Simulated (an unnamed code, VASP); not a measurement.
# Ta2NF2 in two plane-wave programs, part 2 of 2

Wanted: the spread between two codes on one cell, functional and k mesh. The cell is taken from a series of runs on this material, whose earlier steps may have relaxed, scaled, displaced or heated it; both programs get it as it stands.

VASP 6.6.1 and the unnamed code.

So far. Step 4 (Comparison): The forces differ by 21 meV/Å r.m.s., which is 1.1 % of the r.m.s. force of 1.90 eV/Å (both taken over all components).

### 5. VASP: single point, PBEsol

Level of this step: PBEsol; plane waves and PAW (N, Ta_pv, F) (VASP).

A single point gives forces, pressure and levels at one fixed geometry, so differences don't come from the geometry; what else differs is listed under the comparison.

INCAR

```
SYSTEM = Ta2NF2
PREC = Accurate
ENCUT = 520
EDIFF = 1E-06
NELM = 120
ISMEAR = 1
SIGMA = 0.15
LREAL = .FALSE.
ALGO = Normal
GGA = PS
NBANDS = 51
LASPH = .TRUE.
LORBIT = 11
LWAVE = .FALSE.
LCHARG = .FALSE.
ISIF = 2
LDIPOL = .TRUE.
IDIPOL = 3
DIPOL = 0.5 0.5 0.301
LVHAR = .TRUE.
GGA_COMPAT = .FALSE.
NELMDL = -8
KPAR = 2
```

POSCAR

```
Ta2NF2
1.0
    3.2550074214      0.0000000000      0.0000000000
    0.0000000000      5.6378382328      0.0000000000
    0.0000000000      0.0000000000     33.2000000000
N Ta F
2 4 4
Direct
    0.0000000000      0.0000000000      0.3012048193
    0.5000000000      0.5000000000      0.3012048193
    0.0000000000      0.3333333333      0.3310790105
    0.5000000000      0.8333333333      0.3310790105
    0.5000000000      0.1666666667      0.2713306281
    0.0000000000      0.6666666667      0.2713306281
    0.5000000000      0.1666666667      0.3707335699
    0.0000000000      0.6666666667      0.3707335699
    0.0000000000      0.3333333333      0.2316760686
    0.5000000000      0.8333333333      0.2316760686
```

KPOINTS

```
Automatic mesh
0
Gamma
12 6 1
0 0 0
```

The projector-augmented-wave data sets are N, Ta_pv and F (PBE family, release 64).

Launch:

```console
mpirun -np 2 vasp_std
```

Numbers of over 12 decimals in the logs are rounded to 6 here.

Log:

```text
[banner, memory and clock lines left out]
running    2 mpi-ranks, on    1 nodes
[...]
[... a notice as in an earlier step ...]

 LDA part: xc-table for (Slater+PW92), standard interpolation
 POSCAR, INCAR and KPOINTS ok, starting setup
[...]
entering main loop
       N       E                     dE             d eps       ncg     rms          rms(c)
DAV:   1     0.786453566336E+03    0.78645E+03   -0.40470E+04  3568   0.129E+03
DAV:   2    -0.600654050021E+00   -0.78705E+03   -0.76723E+03  3941   0.328E+02
DAV:   3    -0.979337045715E+02   -0.97333E+02   -0.96089E+02  3413   0.116E+02
DAV:   4    -0.101147594788E+03   -0.32139E+01   -0.31752E+01  3632   0.225E+01
[...]
DAV:  25    -0.911486038997E+02   -0.20849E-05   -0.11217E-07  2096   0.144E-03    0.451E-04
DAV:  26    -0.911486058557E+02   -0.19560E-05   -0.12083E-07  2076   0.920E-04    0.876E-05
DAV:  27    -0.911486062033E+02   -0.34765E-06   -0.19383E-08  1959   0.464E-04
   1 F= -.91148606E+02 E0= -.91151318E+02  d E =0.813562E-02
```

Hardware: 2 MPI ranks of Intel Xeon Platinum 8375C at 2.90GHz (Ice Lake), shared host.

OUTCAR, selected parts (step 5):

```text
  Total        0.2137727      0.8165435      0.0748415      0.0000000     -0.0314837      0.0000000
  in kB        0.5621602      2.1472729      0.1968116      0.0000000     -0.0827931      0.0000000
  external PRESSURE =       0.9687482 kB  Pullay stress =       0.0000000 kB

 POSITION                                       TOTAL-FORCE (eV/Angst)
 -----------------------------------------------------------------------------------
      0.00000      0.00000     10.00000         0.000000      0.000000      0.000000
      1.62750      2.81892     10.00000        -0.000000      0.000000      0.000000
      0.00000      1.87928     10.99182        -0.000000     -0.000692      0.040752
      1.62750      4.69820     10.99182        -0.000000     -0.000692      0.040752
      1.62750      0.93964      9.00818         0.000000      0.000692     -0.040752
      0.00000      3.75856      9.00818         0.000000      0.000692     -0.040752
      1.62750      0.93964     12.30835         0.000000     -0.003102      0.016905
      0.00000      3.75856     12.30835         0.000000     -0.003102      0.016905
      0.00000      1.87928      7.69165         0.000000      0.003102     -0.016905
      1.62750      4.69820      7.69165        -0.000000      0.003102     -0.016905
 -----------------------------------------------------------------------------------
    total drift:                                0.000000      0.000001      0.000161

  FREE ENERGIE OF THE ION-ELECTRON SYSTEM (eV)
  ---------------------------------------------------
  free  energy   TOTEN  =       -91.1486062033 eV

  energy  without entropy=      -91.1567418186  energy(sigma->0) =      -91.15131808

[... 3 further parts left out ...]
[key lines of the parts left out:]
E-fermi :  -1.4587
```

The run ends at a pressure of 0.10 GPa, with forces up to 0.041 eV/Å.

### 6. The unnamed code: single point, PBEsol

The same cell, functional, mesh and smearing now go to the unnamed code, which takes its cutoff from its data sets.

The cell is taken from a series of runs on this material, whose earlier steps may have relaxed, scaled, displaced or heated it; both programs get it as it stands.

input.yaml

```yaml
crystal:
  lattice:
    - [3.2550074214, 0.0, 0.0]
    - [0.0, 5.6378382328, 0.0]
    - [0.0, 0.0, 33.2]
  atoms:
    - { symbol: "N", position: [0.0, 0.0, 0.3012048193] }
    - { symbol: "N", position: [0.5, 0.5, 0.3012048193] }
    - { symbol: Ta, position: [1.0, 0.3333333333, 0.3310790105] }
    - { symbol: Ta, position: [0.5, 0.8333333333, 0.3310790105] }
    - { symbol: Ta, position: [0.5, 0.1666666667, 0.2713306281] }
    - { symbol: Ta, position: [1.0, 0.6666666667, 0.2713306281] }
    - { symbol: F, position: [0.5, 0.1666666667, 0.3707335699] }
    - { symbol: F, position: [1.0, 0.6666666667, 0.3707335699] }
    - { symbol: F, position: [1.0, 0.3333333333, 0.2316760686] }
    - { symbol: F, position: [0.5, 0.8333333333, 0.2316760686] }
  periodic: [true, true, false]
kpoints:
  mp_grid: { grid: [12, 6, 1] }
hamiltonian:
  xc: pbesol
scf:
  occupations: { method: methfessel_paxton, width: 0.15 }
output:
  forces: true
  stress: true
  eigenvalues: true
```

Launch:

```console
dft run input.yaml --threads 8 --pin off --max-ram 14336MiB --backend cpu --events-out ev --progress --plain --runs-dir out
```

Log:

```text
[...]
Crystal: 10 atoms, lattice volume = 609.260 Å³
Basis set: ecut = 420 eV, 11971 PW (Γ), exchange–correlation on 48×80×450 points (8 copies of the dense FFT grid, shifted against one another)
Bands: 55, of which v1, the nominal top of the filled ones, is band 45 counted from 1 (44 counted from 0)
Symmetry: 8 space group operations
[...]
k-points: 28 of 72
[...]
k-point 1: bands = [... 41 lower, -6.1520, -5.8269, -3.9761, -3.5156, -3.4538, -3.2772, -2.6077, -2.3362, ... 6 higher]
  k-point 2: bands = [... 41 lower, -6.5053, -5.4191, -4.1087, -3.9207, -3.8709, -2.8030, -2.6339, -2.4245, ... 6 higher]
  k-point 27: bands = [... 41 lower, -7.5066, -3.1535, -3.1535, -3.1050, -3.1050, -2.4201, -2.4201, -1.7725, ... 6 higher]
  ° read free of the cell's end (the report's vacuum.weakly_bound_levels)
[key lines of the parts left out:]
SCF converged after 7 iterations
Free energy (F): -43189.508154 eV
Fermi energy:    -3.446945 eV
P = ½ c Tr σ = 0.0270 N/m
```

The job ended after 8.8 s (8 threads of Arm Neoverse V2, shared host; peak memory 2.2 GiB).

### 7. Side by side

What differs besides the data sets and the points named for the pairs above, as far as they apply: the data sets differ in valence electrons: 90 a cell in the unnamed code, 82 in VASP; the data sets hold 90 valence electrons in the unnamed code (default PAW (the set named soft_2) files) and 82 in VASP. Total energies have different zeros and are not compared.

At this near-relaxed geometry the largest component of a force difference is 57 meV/Å.

### 8. What the set-up changes

Further runs change the set-up of one program: the unnamed code's method, potentials or start, or VASP's data sets, cutoff or form of LDA. The table gives the unnamed code less VASP for each quantity, since a change that brings one quantity closer may part another.

| run | r.m.s. force difference (meV/Å) |
| --- | --- |
| as above | 23 |
| VASP with the data sets N, Ta_sv_GW and F | 12 |

### 9. The unnamed code: single point, PBEsol

A single point gives forces, pressure and levels at one fixed geometry, so differences don't come from the geometry; what else differs is listed under the comparison.

The cell is taken from a series of runs on this material, whose earlier steps may have relaxed, scaled, displaced or heated it; both programs get it as it stands.

input.yaml

```yaml
crystal:
  lattice:
    - [3.2550074214, 0.0, 0.0]
    - [0.0, 5.6378382328, 0.0]
    - [0.0, 0.0, 33.2]
  atoms:
    - { symbol: "N", position: [0.0, 0.001618933, 0.3023778536] }
    - { symbol: "N", position: [0.5, 0.498381067, 0.300031785] }
    - { symbol: Ta, position: [1.0, 0.3356562296, 0.331042019] }
    - { symbol: Ta, position: [0.5, 0.8310104371, 0.3311160019] }
    - { symbol: Ta, position: [0.5, 0.1643437704, 0.2713676195] }
    - { symbol: Ta, position: [1.0, 0.6689895629, 0.2712936366] }
    - { symbol: F, position: [0.5, 0.1670217265, 0.370294216] }
    - { symbol: F, position: [1.0, 0.6663116068, 0.3711729238] }
    - { symbol: F, position: [1.0, 0.3329782735, 0.2321154225] }
    - { symbol: F, position: [0.5, 0.8336883932, 0.2312367147] }
  periodic: [true, true, false]
kpoints:
  mp_grid: { grid: [12, 6, 1] }
hamiltonian:
  xc: pbesol
scf:
  occupations: { method: methfessel_paxton, width: 0.15 }
output:
  forces: true
  stress: true
  eigenvalues: true
```

Log:

```text
[...]
Crystal: 10 atoms, lattice volume = 609.260 Å³
Basis set: ecut = 420 eV, 11971 PW (Γ), exchange–correlation on 48×80×450 points (8 copies of the dense FFT grid, shifted against one another)
Bands: 55, of which v1, the nominal top of the filled ones, is band 45 counted from 1 (44 counted from 0)
Symmetry: 4 space group operations
[...]
k-points: 28 of 72
[...]
k-point 1: bands = [... 41 lower, -6.1514, -5.8284, -3.9785, -3.5518, -3.4587, -3.2632, -2.6314, -2.3294, ... 6 higher]
  k-point 2: bands = [... 41 lower, -6.5029, -5.4229, -4.1147, -3.9658, -3.8518, -2.8071, -2.6401, -2.4086, ... 6 higher]
  k-point 27: bands = [... 41 lower, -7.5018, -3.1619, -3.1619, -3.1119, -3.1119, -2.4291, -2.4291, -1.7662, ... 6 higher]
  ° read free of the cell's end (the report's vacuum.weakly_bound_levels)
[key lines of the parts left out:]
SCF converged after 8 iterations
Free energy (F): -43189.515491 eV
Fermi energy:    -3.452990 eV
P = ½ c Tr σ = -0.0560 N/m
```

It took 10 s on 8 threads of Arm Neoverse V2, shared host; peak memory 2.2 GiB.

### 10. VASP: single point, PBEsol

The same cell, functional, mesh and smearing now go to VASP, with its own data sets and cutoff.

INCAR is that of step 5.

POSCAR

```
Ta2NF2
1.0
    3.2550074214      0.0000000000      0.0000000000
    0.0000000000      5.6378382328      0.0000000000
    0.0000000000      0.0000000000     33.2000000000
N Ta F
2 4 4
Direct
    0.0000000000      0.0016189330      0.3023778536
    0.5000000000      0.4983810670      0.3000317850
    0.0000000000      0.3356562296      0.3310420190
    0.5000000000      0.8310104371      0.3311160020
    0.5000000000      0.1643437704      0.2713676196
    0.0000000000      0.6689895629      0.2712936366
    0.5000000000      0.1670217265      0.3702942160
    0.0000000000      0.6663116068      0.3711729238
    0.0000000000      0.3329782735      0.2321154226
    0.5000000000      0.8336883932      0.2312367148
```

KPOINTS is that of step 5.

Launch:

```console
mpirun -np 2 vasp_std
```

Log:

```text
[... set-up lines as in an earlier step ...]
 entering main loop
       N       E                     dE             d eps       ncg     rms          rms(c)
DAV:   1     0.786354928803E+03    0.78635E+03   -0.40471E+04  3568   0.129E+03
DAV:   2    -0.567771190667E+00   -0.78692E+03   -0.76735E+03  3943   0.328E+02
DAV:   3    -0.979420980504E+02   -0.97374E+02   -0.96197E+02  3402   0.116E+02
DAV:   4    -0.101145326661E+03   -0.32032E+01   -0.31653E+01  3597   0.225E+01
[...]
DAV:  27    -0.911559118832E+02   -0.28709E-05   -0.19721E-07  2093   0.200E-03    0.392E-04
DAV:  28    -0.911559129414E+02   -0.10583E-05   -0.37811E-08  2002   0.814E-04    0.255E-04
DAV:  29    -0.911559135326E+02   -0.59118E-06   -0.32358E-08  1927   0.607E-04
   1 F= -.91155914E+02 E0= -.91158585E+02  d E =0.801500E-02
```

Parts of OUTCAR (step 10):

```text
  Total        0.1186880      0.7201755      0.1821131      0.0000000      0.0045786      0.0000000
  in kB        0.3121149      1.8938529      0.4789047      0.0000000      0.0120403      0.0000000
  external PRESSURE =       0.8949575 kB  Pullay stress =       0.0000000 kB

 POSITION                                       TOTAL-FORCE (eV/Angst)
 -----------------------------------------------------------------------------------
      0.00000      0.00913     10.03894         0.000000      0.001987      0.037878
      1.62750      2.80979      9.96106         0.000000     -0.001987     -0.037878
      0.00000      1.89238     10.99060         0.000000      0.196471      0.051265
      1.62750      4.68510     10.99305         0.000000     -0.185474      0.089609
      1.62750      0.92654      9.00940         0.000000     -0.196471     -0.051265
      0.00000      3.77165      9.00695         0.000000      0.185474     -0.089609
      1.62750      0.94164     12.29377         0.000000      0.001499     -0.006150
      0.00000      3.75656     12.32294         0.000000     -0.005166      0.036070
      0.00000      1.87728      7.70623         0.000000     -0.001499      0.006150
      1.62750      4.70020      7.67706         0.000000      0.005166     -0.036070
 -----------------------------------------------------------------------------------
    total drift:                                0.000000     -0.000006      0.000015

  FREE ENERGIE OF THE ION-ELECTRON SYSTEM (eV)
  ---------------------------------------------------
  free  energy   TOTEN  =       -91.1559135326 eV

  energy  without entropy=      -91.1639285327  energy(sigma->0) =      -91.15858520

[... 2 parts as in an earlier step ...]

[... 1 further part left out ...]
[key lines of the parts left out:]
E-fermi :  -1.4651
```

The run ends at a pressure of 0.09 GPa, with forces up to 0.21 eV/Å.

### 11. Comparison

Forces (eV/Å; atoms numbered as in POSCAR):

| atom | unnamed code x, y, z | VASP x, y, z |
| --- | --- | --- |
| N1 | 0.000, 0.001, 0.040 | 0.000, 0.002, 0.038 |
| N2 | 0.000, -0.001, -0.040 | 0.000, -0.002, -0.038 |
| Ta3 | 0.000, 0.194, -0.005 | 0.000, 0.196, 0.051 |
| Ta4 | 0.000, -0.184, 0.032 | 0.000, -0.185, 0.090 |
| Ta5 | 0.000, -0.194, 0.005 | 0.000, -0.196, -0.051 |
| Ta6 | 0.000, 0.184, -0.032 | 0.000, 0.185, -0.090 |
| F7 | 0.000, 0.002, -0.030 | 0.000, 0.001, -0.006 |
| F8 | 0.000, -0.005, 0.011 | 0.000, -0.005, 0.036 |
| F9 | 0.000, -0.002, 0.030 | 0.000, -0.001, 0.006 |
| F10 | 0.000, 0.005, -0.011 | 0.000, 0.005, -0.036 |

The forces differ by 23 meV/Å r.m.s., which is 29.8 % of the r.m.s. force of 0.08 eV/Å (both taken over all components).

### 12. What came out

| Item | Value |
| --- | --- |
| r.m.s. force difference (single point, PBEsol) | 1.1 % of the r.m.s. force |
| r.m.s. force difference (single point, PBEsol) | 23 meV/Å |

The r.m.s. force difference is 23 meV/Å (single point, PBEsol), beyond the 12 meV/Å picked in this series as the mark of a large difference. Single point, PBEsol, VASP with the data sets N, Ta_sv_GW and F: r.m.s. force difference goes from 23 to 12 meV/Å. What causes the difference of the single point, PBEsol pair stays open here. 1 further run of this series is not shown here. How closely two codes agree says nothing of how well the functional describes the real material.

[Lines on the potential files, build, host, timing and source positions are cut from VASP's logs without a mark.]

[Logs are printed without paths, hosts, clocks, repeated set-up lines and the standing remarks that a program may print on its own settings, such as how far it seeks lower states.]

[Hosts, paths, dates, database ids (printed as entryN), source tags and the programs' standing remarks are cut or masked in the printed files.]
